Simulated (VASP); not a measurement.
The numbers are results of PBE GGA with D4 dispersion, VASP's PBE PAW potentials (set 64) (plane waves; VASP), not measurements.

Input for VASP

**INCAR**
```
ALGO = Normal
EDIFF = 1E-7
ENCUT = 520
GGA = PE
ICHARG = 11
ISMEAR = 0
IVDW = 13
LASPH = .TRUE.
LCHARG = .FALSE.
LMAXMIX = 4
LORBIT = 11
LREAL = .FALSE.
LWAVE = .FALSE.
NELM = 100
PREC = Accurate
SIGMA = 0.05
SYSTEM = Sr
```

File POSCAR:
```
Sr
1
   -0.0000000000     2.9899605875     2.9899605875
    2.9899605875     0.0000000000     2.9899605875
    2.9899605875     2.9899605875     0.0000000000
Sr
1
Direct
  0.0000000000   1.0000000000   0.0000000000
```

File KPOINTS:
```
k-points along high-symmetry lines
15
Line-mode
Reciprocal
  0.000000   0.000000   0.000000 ! GAMMA
  0.500000   0.000000   0.500000 ! X

  0.500000   0.000000   0.500000 ! X
  0.625000   0.250000   0.625000 ! U

  0.375000   0.375000   0.750000 ! K
  0.000000   0.000000   0.000000 ! GAMMA

  0.000000   0.000000   0.000000 ! GAMMA
  0.500000   0.500000   0.500000 ! L

  0.500000   0.500000   0.500000 ! L
  0.500000   0.250000   0.750000 ! W

  0.500000   0.250000   0.750000 ! W
  0.500000   0.000000   0.500000 ! X
```

POTCAR, in this order: Sr_sv (PBE.64 set). Program: vasp_std. Read from the step before: CHGCAR.

Output of the run:

OUTCAR:
```
 ion  position               nearest neighbor table
   1  0.000  0.000  0.000-
  LATTYP: Found a face centered cubic cell.
 ALAT       =     5.9799211750
 Subroutine PRICEL returns:
 Original cell was already a primitive cell.
 Subroutine GETGRP returns: Found 48 space group operations
The static configuration has the point symmetry O_h .
The dynamic configuration has the point symmetry O_h .
 Subroutine INISYM returns: Found 48 space group operations
   k-points           NKPTS =     90   k-points in BZ     NKDIM =     90   number of bands    NBANDS=      9
   number of dos      NEDOS =    301   number of ions     NIONS =      1
   total plane-waves  NPLWV =  32768
   dimension x,y,z NGX =    32 NGY =   32 NGZ =   32
   dimension x,y,z NGXF=    64 NGYF=   64 NGZF=   64
   ions per type =               1
   PREC   = accura    normal or accurate (medium, high low for compatibility)
   ISTART =      0    job   : 0-new  1-cont  2-samecut
   ICHARG =     11    charge: 1-file 2-atom 10-const
   ISPIN  =      1    spin polarized calculation?
   LNONCOLLINEAR =      F non collinear calculations
   LSORBIT =      F    spin-orbit coupling
   INIWAV =      1    electr: 0-lowe 1-rand  2-diag
   ENCUT  =  520.0 eV  38.22 Ry    6.18 a.u.   7.86  7.86  7.86*2*pi/ulx,y,z
   NELM   =    100;   NELMIN=  2; NELMDL= -5     # of ELM steps
   EDIFF  = 0.1E-06   stopping-criterion for ELM
   LREAL  =      F    real-space projection
   NLSPLINE    = F    spline interpolate recip. space projectors
   LMAXMIX     =    4 max onsite mixed and CHGCAR
   VOSKOWN=      0    Vosko Wilk Nusair interpolation
   EDIFFG = 0.1E-05   stopping-criterion for IOM
   NSW    =      0    number of steps for IOM
   NBLOCK =      1;   KBLOCK =      1    inner block; outer block
   IBRION =     -1    ionic relax: 0-MD 1-quasi-New 2-CG
   NFREE  =      0    steps in history (QN), initial steepest desc. (CG)
   ISIF   =      2    stress and relaxation
   ISYM   =      2    0-nonsym 1-usesym 2-fastsym
   TEIN   =    0.0    initial temperature
   TEBEG  =    0.0;   TEEND  =   0.0 temperature during run
   SMASS  =  -3.00    Nose mass-parameter (am)
...
```

**OSZICAR**
```
       N       E                     dE             d eps       ncg     rms          rms(c)
DAV:   1     0.373712154206E+02    0.37371E+02   -0.49274E+03  1620   0.959E+02
DAV:   2    -0.273664496261E+00   -0.37645E+02   -0.37306E+02  1807   0.166E+02
DAV:   3    -0.181027150885E+01   -0.15366E+01   -0.15229E+01  2445   0.275E+01
DAV:   4    -0.185897416894E+01   -0.48703E-01   -0.48647E-01  2313   0.446E+00
DAV:   5    -0.185979270488E+01   -0.81854E-03   -0.81794E-03  2591   0.369E-01
DAV:   6    -0.185979753735E+01   -0.48325E-05   -0.48321E-05  2256   0.236E-02
DAV:   7    -0.185979756463E+01   -0.27274E-07   -0.27243E-07  2479   0.172E-03
   1 F= -.20047744E+01 E0= -.20025425E+01  d E =-.446381E-02
```

OUTCAR:
```
 val. band max:        1.7193455014   @ k =   0.5000   0.2857   0.7143

 cond. band min:       1.7258964474   @ k =   0.5000   0.3929   0.6071



 k-point     1 :       0.0000    0.0000    0.0000
  band No.  band energies     occupation
      1     -34.8778      2.00000
      2     -16.7609      2.00000
      3     -16.7609      2.00000
      4     -16.7609      2.00000
      5      -2.0061      2.00000
      6       4.0579      0.00000
      7       4.0579      0.00000
      8       4.0579      0.00000
      9       5.5696      0.00000

 k-point     2 :       0.0357    0.0000    0.0357
  band No.  band energies     occupation
      1     -34.8776      2.00000
      2     -16.7636      2.00000
      3     -16.7619      2.00000
      4     -16.7619      2.00000
      5      -1.9777      2.00000
      6       4.0128      0.00000
      7       4.0717      0.00000
      8       4.0717      0.00000
      9       5.5203      0.00000

 k-point     3 :       0.0714    0.0000    0.0714
  band No.  band energies     occupation
      1     -34.8768      2.00000
      2     -16.7717      2.00000
      3     -16.7648      2.00000
      4     -16.7648      2.00000
      5      -1.8933      2.00000
      6       3.8866      0.00000
      7       4.1131      0.00000
      8       4.1131      0.00000
      9       5.3676      0.00000

 k-point     4 :       0.1071    0.0000    0.1071
  band No.  band energies     occupation
      1     -34.8755      2.00000
      2     -16.7846      2.00000
      3     -16.7695      2.00000
      4     -16.7695      2.00000
      5      -1.7543      2.00000
      6       3.7012      0.00000
      7       4.1827      0.00000
      8       4.1827      0.00000
      9       5.1304      0.00000

 k-point     5 :       0.1429    0.0000    0.1429
  band No.  band energies     occupation
      1     -34.8739      2.00000
      2     -16.8015      2.00000
      3     -16.7758      2.00000
      4     -16.7758      2.00000
...
```

The density is held fixed in this step, so its total energy and stress have no physical meaning.

The crystal is Sr in the fcc structure, a metal. The "val. band max" and "cond. band min" in the output are only the highest filled and lowest empty levels among the sampled k-points, not the edges of a gap. It was relaxed first.
